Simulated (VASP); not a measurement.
The system is Ta2SiN2.

```
Ta Si N
1.0
     3.37403    0.00000    0.00000
    -1.68701    2.92199    0.00000
     0.00000    0.00000   12.00121
Ta Si N
4 2 4
Direct
  0.33333 0.66667 0.89298
  0.66667 0.33333 0.39298
  0.33333 0.66667 0.60702
  0.66667 0.33333 0.10702
  0.00000 0.00000 0.25000
  0.00000 0.00000 0.75000
  0.33333 0.66667 0.06610
  0.66667 0.33333 0.56610
  0.33333 0.66667 0.43390
  0.66667 0.33333 0.93390
```

The cell was built by a generator and needn't be a form met in nature.

* Program: VASP 6.6.1
* Task: relaxation of cell and atoms
* Functional: PBE
* Potentials or basis: VASP PAW PBE potentials, release 64 (Ta_pv, Si, N)
* Cutoff: 520 eV
* k mesh: 5 × 5 × 2
* Occupations: gaussian, width 0.15 eV
* Spin: no spin polarisation

At the start: pressure 37.7 GPa; volume 11.83 Å³/atom.

Task: Where does the relaxation end?

Result: Over 9 steps the energy falls by 172.3 meV/atom and the volume is 13.48 Å³/atom (+13.9 %); space group P6_3/mmc (No. 194, to 0.05 Å).

Step by step:
```csv
step,energy change (eV),largest force (eV/Å),pressure (GPa),volume (Å³)
1,0.0000,1.0962,37.70,118.32
2,3.8571,1.7616,-35.59,172.66
3,-1.6529,0.5495,-2.36,135.11
4,-1.6652,0.4949,-0.32,133.87
5,-1.6656,0.4656,0.21,133.55
6,-1.7101,0.1468,0.11,134.10
7,-1.7149,0.2153,0.13,134.34
8,-1.7216,0.0866,-0.21,134.60
9,-1.7229,0.0146,-0.40,134.80
```

Final structure:
```xyz
10
Lattice="3.4879 0.0000 0.0000 -1.7440 3.0206 0.0000 0.0000 0.0000 12.7947" Properties=species:S:1:pos:R:3 pbc="T T T"
Ta    0.0000    2.0138   11.4329
Ta    1.7440    1.0069    5.0356
Ta    0.0000    2.0138    7.7592
Ta    1.7440    1.0069    1.3618
Si    0.0000    0.0000    3.1987
Si    0.0000    0.0000    9.5960
N     0.0000    2.0138    0.8358
N     1.7440    1.0069    7.2332
N     0.0000    2.0138    5.5616
N     1.7440    1.0069   11.9589
```

Caveat: the k mesh is coarse (spacing up to 0.43 Å⁻¹), so the values aren't converged; the relaxation stopped at a loose force limit of 0.08 eV/Å, so its end isn't a converged minimum.

Time and hardware: the PBE cell relaxation behind this (10 atoms in its input) took 2.9 min of wall time on 2 MPI ranks of Intel Xeon Platinum 8259CL (Skylake/Cascade Lake). The command was `mpirun -np 2 vasp_std > vasp.out`. The host was shared, so the time is rough.
